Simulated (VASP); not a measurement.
All values below come from PBE GGA with D3 dispersion (zero damping), VASP's PBE PAW potentials (set 64) (plane waves; VASP 6.6.1).

VASP ran on this input.

### INCAR
```
SYSTEM = Tb
PREC = Accurate
ENCUT = 520
EDIFF = 1E-7
NELM = 100
ALGO = Normal
LREAL = .FALSE.
LASPH = .TRUE.
ISMEAR = 1
SIGMA = 0.1
GGA = PE
IVDW = 11
LMAXMIX = 6
LWAVE = .FALSE.
LCHARG = .FALSE.
ISIF = 4
IBRION = 2
NSW = 30
EDIFFG = -0.01
```

File KPOINTS:
```
Automatic
0
gamma
12 12 7
0 0 0
```

**POSCAR**
```
Tb
1.0
  1.8201950253  -3.1526698124   0.0000000000
  1.8201950253   3.1526698124   0.0000000000
  0.0000000000   0.0000000000   5.6671347216
Tb
2
direct
  0.3333330000   0.6666670000   0.2500000000
  0.6666670000   0.3333330000   0.7500000000
```

POTCAR, in this order: Tb_3 (PBE.64 set). Program: vasp_std.

Output

### OSZICAR
```
       N       E                     dE             d eps       ncg     rms          rms(c)
DAV:   1     0.439801925071E+02    0.43980E+02   -0.89144E+03  1976   0.123E+03
DAV:   2    -0.684875577891E+01   -0.50829E+02   -0.49754E+02  2111   0.261E+02
DAV:   3    -0.904786483533E+01   -0.21991E+01   -0.20538E+01  2701   0.316E+01
DAV:   4    -0.909840077459E+01   -0.50536E-01   -0.49347E-01  2254   0.482E+00
DAV:   5    -0.909988130820E+01   -0.14805E-02   -0.14791E-02  2870   0.650E-01    0.233E+01
DAV:   6    -0.910070550615E+01   -0.82420E-03   -0.22266E-02  2403   0.126E+00    0.139E+01
DAV:   7    -0.910903841864E+01   -0.83329E-02   -0.40766E-02  2347   0.172E+00    0.217E-01
DAV:   8    -0.910872951298E+01    0.30891E-03   -0.21975E-03  2336   0.380E-01    0.599E-02
DAV:   9    -0.910873771444E+01   -0.82015E-05   -0.21516E-04  2451   0.116E-01    0.329E-02
DAV:  10    -0.910873122089E+01    0.64936E-05   -0.36380E-05  2366   0.443E-02    0.437E-02
DAV:  11    -0.910873222018E+01   -0.99930E-06   -0.56264E-06  2306   0.178E-02    0.108E-03
DAV:  12    -0.910873247540E+01   -0.25522E-06   -0.40320E-07  2461   0.525E-03    0.397E-03
DAV:  13    -0.910873233847E+01    0.13694E-06   -0.40756E-08  1363   0.159E-03    0.784E-04
DAV:  14    -0.910873232032E+01    0.18144E-07   -0.92279E-09  1313   0.880E-04
   1 F= -.97860550E+01 E0= -.97858978E+01  d E =-.978606E+01
       N       E                     dE             d eps       ncg     rms          rms(c)
DAV:   1    -0.910917133919E+01   -0.43900E-03   -0.11604E-02  1996   0.794E-01    0.684E-02
DAV:   2    -0.910902350997E+01    0.14783E-03   -0.19533E-04  2326   0.120E-01    0.417E-02
DAV:   3    -0.910895901301E+01    0.64497E-04   -0.80161E-05  2450   0.700E-02    0.226E-02
DAV:   4    -0.910895894170E+01    0.71301E-07   -0.13073E-05  2513   0.269E-02    0.107E-02
DAV:   5    -0.910895890940E+01    0.32308E-07   -0.30424E-07  2075   0.431E-03
   2 F= -.97861578E+01 E0= -.97860113E+01  d E =-.102739E-03
       N       E                     dE             d eps       ncg     rms          rms(c)
DAV:   1    -0.911001643682E+01   -0.10575E-02   -0.44898E-02  1996   0.156E+00    0.135E-01
DAV:   2    -0.910943780496E+01    0.57863E-03   -0.75989E-04  2306   0.235E-01    0.821E-02
DAV:   3    -0.910918912649E+01    0.24868E-03   -0.30931E-04  2445   0.137E-01    0.455E-02
DAV:   4    -0.910918880499E+01    0.32150E-06   -0.50079E-05  2513   0.527E-02    0.211E-02
DAV:   5    -0.910918879075E+01    0.14233E-07   -0.12005E-06  2546   0.852E-03    0.275E-03
DAV:   6    -0.910918872063E+01    0.70123E-07   -0.14799E-07  1770   0.288E-03
   3 F= -.97861609E+01 E0= -.97860128E+01  d E =-.105897E-03
       N       E                     dE             d eps       ncg     rms          rms(c)
DAV:   1    -0.910930794850E+01   -0.11916E-03   -0.10602E-02  1986   0.759E-01    0.656E-02
DAV:   2    -0.910917088693E+01    0.13706E-03   -0.17870E-04  2321   0.115E-01    0.399E-02
DAV:   3    -0.910911257244E+01    0.58314E-04   -0.72709E-05  2435   0.670E-02    0.221E-02
DAV:   4    -0.910911259845E+01   -0.26016E-07   -0.12169E-05  2521   0.259E-02    0.104E-02
DAV:   5    -0.910911269227E+01   -0.93812E-07   -0.27257E-07  1887   0.412E-03
   4 F= -.97861918E+01 E0= -.97860482E+01  d E =-.136730E-03
```

File OUTCAR:
```
------------------------ aborting loop because EDIFF is reached ----------------------------------------
 Edisp (eV)   -0.67708
  FORCE on cell =-STRESS in cart. coord.  units (eV):
  Direction    XX          YY          ZZ          XY          YZ          ZX
  --------------------------------------------------------------------------------------
  Total      -0.91883    -0.91883    -0.92122     0.00000     0.00000     0.00000
  in kB     -22.63381   -22.63381   -22.69251     0.00000     0.00000     0.00000
  external pressure =      -22.65 kB  Pullay stress =        0.00 kB
  volume of cell :       65.04
      direct lattice vectors                 reciprocal lattice vectors
     1.817481823 -3.147970450 -0.000000000     0.275105915 -0.158832495  0.000000000
     1.817481823  3.147970450  0.000000000     0.275105915  0.158832495 -0.000000000
     0.000000000  0.000000000  5.684067482     0.000000000 -0.000000000  0.175930353
 POSITION                                       TOTAL-FORCE (eV/Angst)
 -----------------------------------------------------------------------------------
      1.81748      1.04933      1.42102        -0.000000     -0.000000      0.000000
      1.81748     -1.04933      4.26305         0.000000      0.000000      0.000000
 -----------------------------------------------------------------------------------
    total drift:                                0.000004      0.000110     -0.000011
  FREE ENERGIE OF THE ION-ELECTRON SYSTEM (eV)
  ---------------------------------------------------
  free  energy   TOTEN  =        -9.7861917674 eV

  energy  without entropy=       -9.7857611461  energy(sigma->0) =       -9.78604823

 reached required accuracy - stopping structural energy minimisation
```
(Selected blocks of OUTCAR.)

### CONTCAR
```
Tb
   1.00000000000000
     1.8174818230229410   -3.1479704503527626   -0.0000000000000000
     1.8174818230229410    3.1479704503527626    0.0000000000000000
     0.0000000000000000    0.0000000000000000    5.6840674816046777
  Tb
     2
Direct
     0.3333330000000032    0.6666669999999968    0.2500000000000000
     0.6666669999999968    0.3333330000000032    0.7500000000000000
```

File OUTCAR:
```
 val. band max:        3.1516823721   @ k =   0.2500   0.2500   0.4286

 cond. band min:       3.1613025477   @ k =   0.2500   0.1667   0.4286


 Fermi energy:         3.1580797583

 k-point     1 :       0.0000    0.0000    0.0000
  band No.  band energies     occupation
      1     -19.8149      2.00000
      2     -19.2245      2.00000
      3     -19.2245      2.00000
      4     -19.1103      2.00000
      5     -19.1103      2.00000
      6     -19.0621      2.00000
      7      -1.7434      2.00000
      8       1.0617      2.00000
      9       4.5353     -0.00000
     10       4.8958     -0.00000
     11       4.8958     -0.00000
     12       5.2704      0.00000
     13       5.5909      0.00000

 k-point     2 :       0.0833    0.0000    0.0000
  band No.  band energies     occupation
      1     -19.7996      2.00000
      2     -19.2557      2.00000
      3     -19.2352      2.00000
      4     -19.1436      2.00000
      5     -19.1143      2.00000
      6     -19.0696      2.00000
      7      -1.5794      2.00000
      8       1.2193      2.00000
      9       4.3145     -0.00000
     10       4.5080     -0.00000
     11       5.0517     -0.00000
     12       5.3977      0.00000
     13       5.5674      0.00000

 k-point     3 :       0.1667    0.0000    0.0000
  band No.  band energies     occupation
      1     -19.7557      2.00000
      2     -19.3413      2.00000
      3     -19.2636      2.00000
      4     -19.2320      2.00000
      5     -19.1258      2.00000
      6     -19.0920      2.00000
      7      -1.1127      2.00000
      8       1.6362      2.00000
      9       3.7773     -0.00000
     10       3.9311     -0.00000
     11       4.9886     -0.00000
     12       5.4902      0.00000
     13       5.5123      0.00000

 k-point     4 :       0.2500   -0.0000    0.0000
  band No.  band energies     occupation
      1     -19.6892      2.00000
      2     -19.4584      2.00000
      3     -19.3472      2.00000
...
```

The 4f electrons are frozen in the core of the lanthanide potential, so 4f levels and their magnetism are missing. The run is also not spin-polarised. Tb is a metal: the band maximum and minimum printed beside the Fermi energy are only the nearest levels on the k-mesh, not the edges of a gap.

The crystal is elemental Tb in the hcp structure. This cell is one point of a volume scan, at 1.06 of the reference volume. Symmetry was kept, so distortions that lower it aren't found.
